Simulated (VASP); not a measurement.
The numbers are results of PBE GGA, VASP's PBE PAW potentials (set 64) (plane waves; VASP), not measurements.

VASP ran on this input.

### INCAR
```
PSTRESS = 100   ! kbar
SYSTEM = HgTe
ENCUT = 500   ! plane-wave cut-off (eV)
LWAVE = .FALSE.
NSW = 40   ! most ionic steps
LASPH = .TRUE.
LMAXMIX = 6
ISIF = 3   ! ions, shape and volume
LCHARG = .FALSE.
LREAL = .FALSE.   ! projection in real space or not
ALGO = Normal   ! blocked Davidson
IBRION = 2   ! conjugate gradients
SIGMA = 0.1   ! width (eV)
ISMEAR = 1   ! Methfessel-Paxton
GGA = PE
PREC = Accurate
EDIFFG = -0.02
NELM = 100
EDIFF = 1E-6   ! SCF stop (eV)
```

### POSCAR
```
HgTe
1.0
  0.0000000000   3.2077206841   3.2077206841
  3.2077206841   0.0000000000   3.2077206841
  3.2077206841   3.2077206841   0.0000000000
Hg Te
1 1
Direct
  0.0000000000   0.0000000000   0.0000000000
  0.2500000000   0.2500000000   0.2500000000
```

File KPOINTS:
```
Regular mesh
0
Gamma
 10 10 10
```

POTCAR, in this order: Hg Te (PBE.64 set). Program: vasp_std.

Energy and stress use the plane-wave basis of the starting cell. Unless said otherwise, spin-orbit coupling is left out, though it shifts the bands of the heavy elements here.

Estimate the energy per atom (σ→0), volume per atom, band gap (on the k-mesh).

```
Property                                                     Value
------------------------  ----------------------------------------
energy per atom (σ→0)                               -1668 meV/atom
band gap (on the k-mesh)  none (metal, semimetal or under 0.01 eV)
volume per atom                                      30.73 Å³/atom
```

**OSZICAR**
```
...
DAV:   4    -0.333859631147E+01    0.24895E-01   -0.35905E-02  1302   0.132E+00    0.787E-01
DAV:   5    -0.333669631310E+01    0.19000E-02   -0.44936E-03  1398   0.840E-01    0.410E-01
DAV:   6    -0.333671312267E+01   -0.16810E-04   -0.62453E-04  1247   0.220E-01    0.236E-01
DAV:   7    -0.333665052173E+01    0.62601E-04   -0.32769E-04  1437   0.258E-01    0.261E-02
DAV:   8    -0.333666403503E+01   -0.13513E-04   -0.65738E-05  1357   0.727E-02    0.347E-02
DAV:   9    -0.333666550196E+01   -0.14669E-05   -0.57905E-06  1440   0.243E-02    0.640E-03
DAV:  10    -0.333666555148E+01   -0.49522E-07   -0.25907E-07   731   0.553E-03
   3 F= 0.49882976E+00 E0= 0.49877087E+00  d E =-.774556E-01
```

The compound is HgTe in the zinc blende structure. This run relaxes it under an external pressure of 10 GPa, where zinc blende is hypothetical: real HgTe changes to other phases at lower pressure. F and E0 in the last line of OSZICAR include the pressure-volume term; the energy in the table doesn't. Symmetry was kept, so distortions that lower it aren't found.
